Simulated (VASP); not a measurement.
A convergence study with VASP on MgS (rock salt): one setting is varied, all else stays as given below, so the limit is that of these other settings. Each run relaxes cell and ions from the cell shown. The basis is that of the starting cell, so low cut-offs carry a Pulay error.

```
MgS
1.0
    0.00000     2.60000     2.60000
    2.60000     0.00000     2.60000
    2.60000     2.60000     0.00000
Mg S
1 1
Direct
  0.00000   0.00000   0.00000
  0.50000   0.50000   0.50000
```

The numbers are results of PBE GGA, VASP's PBE PAW potentials (set 64) (plane waves; VASP), not measurements. The tightest run used: 700 eV cut-off, 8×8×8 Γ-centred mesh, Gaussian smearing of 0.050 eV, potentials Mg S.

Gaps are read on the run's mesh, which can miss a band edge.

```json
[
 {"setting": "ENCUT = 150", "relaxed volume (Å³/atom)": "15.951", "E (eV/atom)": "-4.2913", "gap on the mesh (eV)": "2.951", "plane waves": "156"},
 {"setting": "ENCUT = 200", "relaxed volume (Å³/atom)": "17.051", "E (eV/atom)": "-4.2428", "gap on the mesh (eV)": "2.856", "plane waves": "232"},
 {"setting": "ENCUT = 300", "relaxed volume (Å³/atom)": "17.770", "E (eV/atom)": "-4.2501", "gap on the mesh (eV)": "2.760", "plane waves": "428"}
]
```

Question: These are the cheaper rows. Estimate the results at ENCUT = 700, and how far the last row shown lies from them.

Answer: 
```
quantity                  tightest run  last row shown is off by
------------------------  ------------  ------------------------
relaxed volume (Å³/atom)        17.815                    -0.045
E (eV/atom)                    -4.2517                    0.0016
gap on the mesh (eV)             2.750                     0.010
```

Left out are rungs that failed or repeat a setting and relaxations that didn't move; long series are thinned to 24 rows.

The compound is MgS in the rock salt structure.
